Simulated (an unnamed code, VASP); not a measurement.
# Cross-check of TiTeSe between VASP and the unnamed code, part 2 of 2

Wanted: the spread between two codes on one cell, functional and k mesh. The cell is taken from a series of runs on this material, whose earlier steps may have relaxed, scaled, displaced or heated it; both programs get it as it stands.

VASP 6.6.1 and the unnamed code.

So far: Set-up; VASP: zone-centre phonons, PBEsol.

## (3) the unnamed code: zone-centre phonons, PBEsol

Level of this step: the unnamed code beside VASP: Kohn-Sham DFT, plane waves, PBEsol (unnamed code).

The unnamed code runs on its PAW soft_1 files.

The same cell, functional, mesh and smearing now go to the unnamed code, which takes its cutoff from its data sets.

Contents of input.yaml:

```yaml
crystal:
  lattice:
    - [3.49862755, 0.0, 0.0]
    - [-1.749313775, 3.0299003366, 0.0]
    - [0.0, 0.0, 30.0]
  atoms:
    - { symbol: Ti, position: [0.0, 0.0, 0.3368220759] }
    - { symbol: Se, position: [0.3333333333, 0.6666666667, 0.3857364728] }
    - { symbol: Te, position: [0.6666666667, 0.3333333333, 0.274108118] }
  periodic: [true, true, false]
kpoints:
  mp_grid: { grid: [15, 15, 1] }
hamiltonian:
  xc: pbesol
  pseudopotentials: { kind: paw, paw: { folder: soft_1 }, xc_functional: pbe }
scf:
  occupations: { method: methfessel_paxton, width: 0.2 }
output:
  eigenvalues: true
phonons:
  method: dfpt
```

Launch:

```
$ dft run input.yaml --threads 4 --pin off --max-ram 16384MiB --backend cpu --events-out ev --progress --plain --runs-dir out
```

Numbers of over 12 decimals in the logs are rounded to 6 here.

Log:

```text
Engine: dft, aarch64-unknown-linux-gnu
Pseudopotentials: kind: paw
Pseudopotential: Ti, paw, valence charge 12, recommended cutoff 420 eV (normal), soft_1/Ti.paw
Pseudopotential: Se, paw, valence charge 16, recommended cutoff 420 eV (normal), soft_1/Se.paw
Pseudopotential: Te, paw, valence charge 16, recommended cutoff 420 eV (normal), soft_1/Te.paw
Functional definition: PBEsol
  exchange = pbesol_x
  correlation = pbesol_c
Crystal: 3 atoms, lattice volume = 318.015 Å³
Basis set: ecut = 420 eV, 6203 PW (Γ), exchange–correlation on 48×48×432 points (8 copies of the dense FFT grid, shifted against one another)
Bands: 27, of which v1, the nominal top of the filled ones, is band 22 counted from 1 (21 counted from 0)
Symmetry: 6 space group operations
k-points: 64 of 225 (irreducible under 2 space group operations, time reversal used)
Non-local potential: Ti, projectors of the file, l = 0: 3, l = 1: 2, l = 2: 3, l = 3: 1
Non-local potential: Se, projectors of the file, l = 0: 2, l = 1: 2, l = 2: 3, l = 3: 1
Non-local potential: Te, projectors of the file, l = 0: 2, l = 1: 2, l = 2: 2, l = 3: 1
PAW form: soft (Blöchl's): semilocal exchange-correlation on the pseudo side does not see the compensation charge
PAW frozen core: Ti, regenerated for the run's functional, and the local potential with it (the file was generated under x = pbe(κ = 0.804, μ = 0.219515), c = pbe(β = 0.066725))
PAW frozen core: Se, regenerated for the run's functional, and the local potential with it (the file was generated under x = pbe(κ = 0.804, μ = 0.219515), c = pbe(β = 0.066725))
PAW frozen core: Te, regenerated for the run's functional, and the local potential with it (the file was generated under x = pbe(κ = 0.804, μ = 0.219515), c = pbe(β = 0.066725))
PAW one-centre angular grid: Ti, 590 points (default); XC on 64 Gauss nodes
PAW one-centre angular grid: Se, 590 points (default); XC on 64 Gauss nodes
PAW one-centre angular grid: Te, 590 points (default); XC on 64 Gauss nodes
Initial density: superposition of atomic densities (neutral atoms: chi_scale 0, normalization atom)
Initial wavefunctions: pseudopotential atomic-orbital guess
Functional: x = pbesol(κ = 0.804, μ = 0.123457), c = pbesol(β = 0.046)
SCF iter   1: F=—  HF=-14802.995796 eV  |F-HF|=—  |Δ(HF+E_count)|=         —  Δρ=1.60e-2  dr2=2.94e0  ethr=3.10e-3  ⟨swp⟩=13.6  Hψ=11958  notcnv=0
preconditioner: auto → LDOS  [metal: Δε(μ)=0.045 eV  Ē_g=7.184 eV  σ=0.200 eV  W_gap=0.19  n_scr=18 (ndim 8)  ℏωp=8.3 eV  f_vac=0.750  D(μ)=1.16/eV (n_scr^D=6)  β→1.0]
SCF iter   2: F=—  HF=-14803.768124 eV  |F-HF|=—  |Δ(HF+E_count)|=   7.72e-1  S|Δr|=    0.00e0  Δρ=1.89e-2  dr2=1.11e1  ethr=3.10e-3  ⟨swp⟩=5.2  Hψ=5234  notcnv=0  defer=1  recentre
SCF iter   3: F=—  HF=-14802.459458 eV  |F-HF|=—  |Δ(HF+E_count)|=    1.31e0  S|Δr|=    0.00e0  Δρ=5.04e-3  dr2=2.68e-1  ethr=3.10e-3  ⟨swp⟩=4.9  Hψ=5242  notcnv=0  defer=1
SCF iter   4: F=—  HF=-14802.422577 eV  |F-HF|=—  |Δ(HF+E_count)|=   3.69e-2  S|Δr|=    0.00e0  Δρ=1.78e-3  dr2=2.22e-2  ethr=6.09e-4  ⟨swp⟩=3.0  Hψ=3009  notcnv=0  defer=1
SCF iter   5: F=—  HF=-14802.418987 eV  |F-HF|=—  |Δ(HF+E_count)|=   3.59e-3  S|Δr|=    0.00e0  Δρ=4.44e-4  dr2=1.08e-3  ethr=5.04e-5  ⟨swp⟩=3.0  Hψ=2850  notcnv=0  defer=1
SCF iter   6: F=—  HF=-14802.418980 eV  |F-HF|=—  |Δ(HF+E_count)|=   7.02e-6  S|Δr|=    0.00e0  Δρ=9.85e-5  dr2=4.50e-5  ethr=2.44e-6  ⟨swp⟩=2.9  Hψ=2982  notcnv=0  defer=1
SCF iter   7: F=—  HF=-14802.419001 eV  |F-HF|=—  |Δ(HF+E_count)|=   2.06e-5  S|Δr|=    0.00e0  Δρ=2.38e-5  dr2=1.69e-6  ethr=1.02e-7  ⟨swp⟩=3.7  Hψ=3940  notcnv=0  defer=1
SCF iter   8: F=—  HF=-14802.419059 eV  |F-HF|=—  |Δ(HF+E_count)|=   5.80e-5  S|Δr|=    0.00e0  Δρ=6.77e-6  dr2=2.07e-7  ethr=3.83e-9  ⟨swp⟩=3.4  Hψ=3497  notcnv=0  defer=1
SCF iter   9: F=—  HF=-14802.419059 eV  |F-HF|=—  |Δ(HF+E_count)|=   4.32e-7  S|Δr|=    0.00e0  Δρ=1.45e-6  dr2=5.91e-9  ethr=4.71e-10  ⟨swp⟩=3.5  Hψ=3437  notcnv=0  defer=1
SCF iter  10: F=—  HF=-14802.419059 eV  |F-HF|=—  |Δ(HF+E_count)|=   5.02e-8  S|Δr|=    0.00e0  Δρ=4.42e-7  dr2=6.17e-10  ethr=1.34e-11  ⟨swp⟩=3.8  Hψ=4135  notcnv=0  defer=1
SCF iter  11: F=—  HF=-14802.419059 eV  |F-HF|=—  |Δ(HF+E_count)|=   4.10e-9  S|Δr|=    0.00e0  Δρ=1.15e-7  dr2=5.90e-11  ethr=1.40e-12  ⟨swp⟩=3.0  Hψ=3526  notcnv=0  defer=1
SCF iter  12: F=—  HF=-14802.419059 eV  |F-HF|=—  |Δ(HF+E_count)|=  9.57e-10  S|Δr|=    0.00e0  Δρ=4.13e-8  dr2=1.40e-11  ethr=1.00e-12  ⟨swp⟩=15.6  Hψ=13408  notcnv=0
SCF iter  13: F=-14802.419059 eV  HF=-14802.419059 eV  |F-HF|=4.91e-11  |Δ(HF+E_count)|=  5.35e-10  S|Δr|=    0.00e0  Δρ=1.15e-8  dr2=7.50e-13  ethr=1.00e-12  ⟨swp⟩=8.4  Hψ=8847  notcnv=0
SCF 1 converged in 13 iterations: F = -14802.419059 eV  dr2 = 7.50e-13
  greatest PAW one-centre occupation: 1.000 electrons in one spin orbital (limit 2), on the Se atom at site 1 (counted from 0), in its partial waves of l = 2
DFPT response loops at Γ: preconditioner auto → none (partly filled bands, converged f_vac=0.757); β = 0.50; Broyden in place of MSR1
SCF converged after 13 iterations
Stability not checked: this state was not tested for a lower state beside it, because cold or Methfessel-Paxton smearing, or corrected tetrahedra, fill the levels in a way that the test cannot read (fill_not_monotonic; see scf.lower_state_search)
Free energy (F): -14802.419059 eV
Harris-Foulkes:  -14802.419059 eV  (|F-HF|=4.91e-11)
Internal energy: -14802.420657 eV  (E = F + TS)
E sigma→0 (E₀):  -14802.419459 eV
Entropy (-TS):   0.001598 eV (0.533 meV/atom)
Fermi energy:    -4.806416 eV
--- Per-component energies (eV) ---
  E_band       = -1449.838074
  E_kinetic    = 565.493667
  E_local      = -100201.509243  (includes V_loc(G=0)·N_el)
  E_nonlocal   = -222.423771
  E_hartree    = 49752.927939
  E_xc         = -322.387476
  E_vxc        = -338.552847  (∫ρ·V_xc dr)
  E_paw        = -7697.043320  (= ΣΔE_a)
  E_vpaw       = -758.701489  (= ΣTr[D̂ρ^β])
  E_aug_tail   = -0.000357  (compensation charges beyond the density's cutoff)
  E_ewald      = 43320.999257
  E_core_change = 1.522648  (= ΣΔE_core)
  E_smearing   = 0.001598  (= −TS)
  E_closure    = 0.000000  (closes the sum)
  Σ components = -14802.419059   (vs F -14802.419059, Δ=0.00e0)
--- Band table (eV; the first three rows and the last of 64) ---
  k-point 0: bands = [... 18 lower, -6.8302, -6.8302, -4.3426, -4.3426, -4.1811, -3.4632, -3.4632, -1.0642, ... 1 higher]
  k-point 1: bands = [... 18 lower, -6.8247, -6.5886, -4.6404, -4.4952, -4.2445, -3.4664, -3.3518, -1.4304, ... 1 higher]
  k-point 2: bands = [... 18 lower, -6.8174, -6.4133, -5.4781, -4.7846, -4.3236, -3.4565, -3.1905, -2.0220, ... 1 higher]
  k-point 63: bands = [... 18 lower, -7.8785, -7.7016, -7.1100, -6.6848, -4.1340, -3.6407, -3.0999, -2.4684, ... 1 higher]
--- Phonons (Γ-DFPT): 6 representative perturbations + reference, on 64 of 225 k-points (Σ response iterations 29) ---
  k mesh reduced under 2 symmetry operations, with k and −k counted as one. Each operation leaves every solved perturbation unchanged. A smaller set is not used because it would not reduce the number of displacements times k-points to solve
  ASR residual: 4.098e-5 → 0.000e0 eV/Å²; symmetrization residual: 4.826e-5 eV/Å²
  ASR residual per site (eV/Å²): 4.10e-5 8.07e-6 2.18e-5
  Γ frequencies (cm⁻¹): 0.00 0.00 0.00 105.06 105.06 163.83 213.81 213.81 329.96
  non-analytic LO–TO correction: not included (Born effective charges unavailable; polar crystals: no LO–TO splitting at Γ)
```

Elapsed: 1.8 min, on 4 threads of Arm Neoverse V2, shared host; peak memory 2.1 GiB.

In the SCF lines HF is the Harris–Foulkes energy and dr2 the Hartree energy of the density residual, in eV; the loop may stop once dr2 is under the threshold and the program's other checks hold. Hψ counts applications of the Hamiltonian.

## (4) Side by side

Known differences besides the potentials themselves: the unnamed code cuts the interaction across the vacuum, VASP repeats the sheet without a dipole correction; the data sets hold 44 valence electrons in the unnamed code (on its PAW soft_1 files) and 24 in VASP; the cutoff is 420 eV in the unnamed code and 500 eV in VASP; the unnamed code makes its cores anew for this functional, VASP keeps those of its PBE data sets. Total energies have different zeros and are not compared.

Compared:

| quantity | unnamed code | VASP | difference |
| --- | --- | --- | --- |
| optical mode 1 to 2 (cm⁻¹) | 105.1 | 105.3 | -0.20 % |
| optical mode 3 (cm⁻¹) | 163.8 | 164.0 | -0.09 % |
| optical mode 4 to 5 (cm⁻¹) | 213.8 | 215.0 | -0.54 % |
| optical mode 6 (cm⁻¹) | 330.0 | 330.5 | -0.18 % |

Modes are paired by rising frequency, not by their patterns, so a pair may set unlike modes beside each other; they are those without the splitting of longitudinal modes. Where the cell holds vacuum, a pressure given here is an average over it and none of the material.

## (5) Outcome

```json
{"r.m.s. difference of the optical zone-centre modes, each program's sorted by frequency (zone-centre phonons, PBEsol)": "0.72 cm⁻¹", "difference in optical mode 4 to 5 (zone-centre phonons, PBEsol)": "-0.5 %"}
```

In words: The r.m.s. difference of the optical zone-centre modes, each program's sorted by frequency is 0.72 cm⁻¹ (zone-centre phonons, PBEsol). The data sets hold unlike numbers of valence electrons (44 in the unnamed code and 24 in VASP), so part of the differences may come from the potentials. Among the rows given in per cent, the largest difference of the zone-centre phonons, PBEsol pair is in optical mode 4 to 5, -0.5 %. How closely two codes agree says nothing of how well the functional describes the real material.

[Lines on the potential files, build, host, timing and source positions are cut from VASP's logs without a mark.]

[Logs are printed without paths, hosts, clocks, repeated set-up lines and the standing remarks that a program may print on its own settings, such as how far it seeks lower states.]

[Hosts, paths, dates, database ids (printed as entryN), source tags and the programs' standing remarks are cut or masked in the printed files.]

[VASP runs that did not converge can be left out without a line of their own.]
